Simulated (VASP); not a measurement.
Level of theory: r2SCAN meta-GGA, VASP's PBE PAW potentials (set 64) (plane waves; VASP 6.6.1).

Input for VASP

**INCAR**
```
SYSTEM = TlCl
METAGGA = R2SCAN
LCHARG = .FALSE.
LMIXTAU = .TRUE.
LASPH = .TRUE.
LWAVE = .FALSE.
NSW = 60   ! most ionic steps
EDIFFG = -0.01   ! ionic stop
PREC = Accurate
NELM = 100
IBRION = 2   ! conjugate gradients
ALGO = Normal
ISMEAR = 0   ! Gaussian
EDIFF = 1E-6   ! SCF stop (eV)
ENCUT = 400
ISIF = 3   ! ions, shape and volume
SIGMA = 0.05   ! width (eV)
LREAL = .FALSE.
LMAXMIX = 4   ! l cut-off of mixed one-centre charges
```

**KPOINTS**
```
Automatic mesh
0
Gamma
6 6 6
0 0 0
```

### POSCAR
```
TlCl
1
    3.8400000000     0.0000000000     0.0000000000
    0.0000000000     3.8400000000     0.0000000000
    0.0000000000     0.0000000000     3.8400000000
Tl Cl
1 1
Direct
  0.0000000000   0.0000000000   0.0000000000
  0.5000000000   0.5000000000   0.5000000000
```

POTCAR, in this order: Tl_d Cl (PBE.64 set). Program: vasp_std.

Unless said otherwise, spin-orbit coupling is left out, though it shifts the bands of the heavy elements here.

### Question
Predict the energy per atom (σ→0), volume per atom, band gap (on the k-mesh).

### Answer

| Item | Result |
|---|---|
| energy per atom (σ→0) | -30.773 eV/atom |
| band gap (on the k-mesh) | 2.51 eV |
| volume per atom | 28.18 Å^3/atom |

**OSZICAR**
```
...
DAV:   2    -0.615470806160E+02    0.11922E-02   -0.24474E-03   566   0.394E-01    0.696E-02
DAV:   3    -0.615469370920E+02    0.14352E-03   -0.64266E-04   560   0.239E-01    0.530E-02
DAV:   4    -0.615467364512E+02    0.20064E-03   -0.25105E-04   560   0.172E-01    0.759E-03
DAV:   5    -0.615469211883E+02   -0.18474E-03   -0.19074E-04   560   0.160E-01    0.427E-03
DAV:   6    -0.615469584433E+02   -0.37255E-04   -0.31066E-05   560   0.615E-02    0.276E-03
DAV:   7    -0.615469622207E+02   -0.37774E-05   -0.19499E-06   512   0.121E-02    0.126E-03
DAV:   8    -0.615469624180E+02   -0.19729E-06   -0.17148E-06   544   0.149E-02
   4 F= -.61546962E+02 E0= -.61546962E+02  d E =0.176229E-03
```

The compound is TlCl in the CsCl type structure. This run relaxes it. Symmetry was kept, so distortions that lower it aren't found.
